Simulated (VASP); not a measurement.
All values below come from LDA (Ceperley-Alder, Perdew-Zunger), VASP's LDA PAW potentials (set 64) (plane waves; VASP).

VASP input:

### KPOINTS
```
Regular mesh
0
G
  8 8 8
0 0 0
```

POSCAR:
```
SnTe
1.0
  0.0000000000   3.5018528796   3.5018528796
  3.5018528796   0.0000000000   3.5018528796
  3.5018528796   3.5018528796   0.0000000000
Sn Te
1 1
Cartesian
  7.0037057592   3.5018528796   3.5018528796
  5.2527793194   5.2527793194   5.2527793194
```

### INCAR
```
# general
SYSTEM   =  SnTe
PREC     =  Accurate
ENCUT    =  400
LREAL    =  .FALSE.   # projection in real space or not
LASPH    =  .TRUE.   # aspherical one-centre terms

# electronic loop
EDIFF    =  1E-8
NELM     =  100   # most electronic steps
ALGO     =  Normal
LMAXMIX  =  4   # l cut-off of mixed one-centre charges

# smearing
ISMEAR   =  1   # Methfessel-Paxton
SIGMA    =  0.1

# ions
IBRION   =  1
NSW      =  30
ISIF     =  2   # forces and stress, cell fixed
EDIFFG   =  -0.001

# output
LWAVE    =  .FALSE.
LCHARG   =  .FALSE.
```

POTCAR, in this order: Sn_d Te (LDA.64 set). Program: vasp_std.

The run wrote:

OSZICAR:
```
       N       E                     dE             d eps       ncg     rms          rms(c)
DAV:   1     0.109395074632E+03    0.10940E+03   -0.82785E+03   818   0.123E+03
DAV:   2     0.169505745281E+01   -0.10770E+03   -0.10614E+03   848   0.297E+02
DAV:   3    -0.789698562786E+01   -0.95920E+01   -0.94725E+01  1058   0.934E+01
DAV:   4    -0.816936776098E+01   -0.27238E+00   -0.27233E+00   958   0.169E+01
DAV:   5    -0.817941546258E+01   -0.10048E-01   -0.10048E-01  1162   0.300E+00    0.550E+00
DAV:   6    -0.806760364466E+01    0.11181E+00   -0.27636E-01   966   0.300E+00    0.370E+00
DAV:   7    -0.805683381638E+01    0.10770E-01   -0.61316E-02   938   0.112E+00    0.100E+00
DAV:   8    -0.805539383167E+01    0.14400E-02   -0.56869E-03   938   0.601E-01    0.243E-01
DAV:   9    -0.805541577867E+01   -0.21947E-04   -0.67875E-04   914   0.172E-01    0.685E-02
DAV:  10    -0.805542300752E+01   -0.72289E-05   -0.32343E-05  1108   0.447E-02    0.380E-02
DAV:  11    -0.805543992415E+01   -0.16917E-04   -0.17755E-05   908   0.275E-02    0.143E-02
DAV:  12    -0.805543966352E+01    0.26064E-06   -0.14887E-06  1010   0.979E-03    0.718E-03
DAV:  13    -0.805543967091E+01   -0.73983E-08   -0.15976E-06   908   0.897E-03    0.533E-03
DAV:  14    -0.805543965738E+01    0.13539E-07   -0.99865E-08  1004   0.194E-03    0.376E-03
DAV:  15    -0.805543964900E+01    0.83801E-08   -0.15440E-08   586   0.870E-04
   1 F= -.80554396E+01 E0= -.80554687E+01  d E =-.805544E+01
```

File OUTCAR:
```
------------------------ aborting loop because EDIFF is reached ----------------------------------------
  FORCE on cell =-STRESS in cart. coord.  units (eV):
  Direction    XX          YY          ZZ          XY          YZ          ZX
  --------------------------------------------------------------------------------------
  Total        0.0137670      0.0137670      0.0137670      0.0000000      0.0000000      0.0000000
  in kB        0.2568190      0.2568190      0.2568190      0.0000000      0.0000000      0.0000000
  external PRESSURE =       0.2568190 kB  Pullay stress =       0.0000000 kB
  volume of cell :       85.89
      direct lattice vectors                 reciprocal lattice vectors
     0.000000000  3.501852880  3.501852880    -0.142781555  0.142781555  0.142781555
     3.501852880  0.000000000  3.501852880     0.142781555 -0.142781555  0.142781555
     3.501852880  3.501852880  0.000000000     0.142781555  0.142781555 -0.142781555
 POSITION                                       TOTAL-FORCE (eV/Angst)
 -----------------------------------------------------------------------------------
      0.00000      0.00000      0.00000         0.000000      0.000000      0.000000
      5.25278      5.25278      5.25278        -0.000000     -0.000000     -0.000000
 -----------------------------------------------------------------------------------
    total drift:                               -0.000000     -0.000000     -0.000000
  FREE ENERGIE OF THE ION-ELECTRON SYSTEM (eV)
  ---------------------------------------------------
  free  energy   TOTEN  =        -8.0554396490 eV

  energy  without entropy=       -8.0555269469  energy(sigma->0) =       -8.05546875

 reached required accuracy - stopping structural energy minimisation
```
(Selected blocks of OUTCAR.)

### OUTCAR
```
 val. band max:        3.6056613751   @ k =   0.5000   0.5000   0.0000

 cond. band min:       3.7148320400   @ k =   0.3750   0.3750   0.0000


 Fermi energy:         3.7125407002

 k-point     1 :       0.0000    0.0000    0.0000
  band No.  band energies     occupation
      1     -17.9642      2.00000
      2     -17.9642      2.00000
      3     -17.9642      2.00000
      4     -17.9472      2.00000
      5     -17.9472      2.00000
      6      -8.3127      2.00000
      7      -1.2689      2.00000
      8       1.6224      2.00000
      9       1.6224      2.00000
     10       1.6224      2.00000
     11       4.6580     -0.00000
     12       4.6580     -0.00000
     13       4.6580     -0.00000
     14       7.6396      0.00000

 k-point     2 :       0.1250    0.0000    0.0000
  band No.  band energies     occupation
      1     -17.9646      2.00000
      2     -17.9639      2.00000
      3     -17.9639      2.00000
      4     -17.9472      2.00000
      5     -17.9472      2.00000
      6      -8.2341      2.00000
      7      -1.6940      2.00000
      8       1.5088      2.00000
      9       1.5088      2.00000
     10       1.7525      2.00000
     11       4.7912     -0.00000
     12       4.8423     -0.00000
     13       4.8423     -0.00000
     14       8.1851      0.00000

 k-point     3 :       0.2500    0.0000    0.0000
  band No.  band energies     occupation
      1     -17.9654      2.00000
      2     -17.9631      2.00000
      3     -17.9631      2.00000
      4     -17.9472      2.00000
      5     -17.9472      2.00000
      6      -8.0237      2.00000
      7      -2.5318      2.00000
      8       1.2776      2.00000
      9       1.2776      2.00000
     10       1.7597      2.00000
     11       5.2039     -0.00000
     12       5.2039     -0.00000
     13       5.5108     -0.00000
     14       8.9799      0.00000

 k-point     4 :       0.3750    0.0000    0.0000
  band No.  band energies     occupation
...
```

Unless said otherwise, spin-orbit coupling is left out, though it shifts the bands of the heavy elements here.

The structure comes from a computed database's SnTe entry (F-43m): a hypothetical zinc-blende form, whereas real SnTe has the rock-salt structure at room temperature. It was relaxed first, which changed the volume by -9 %. The start is the result of an earlier pass.
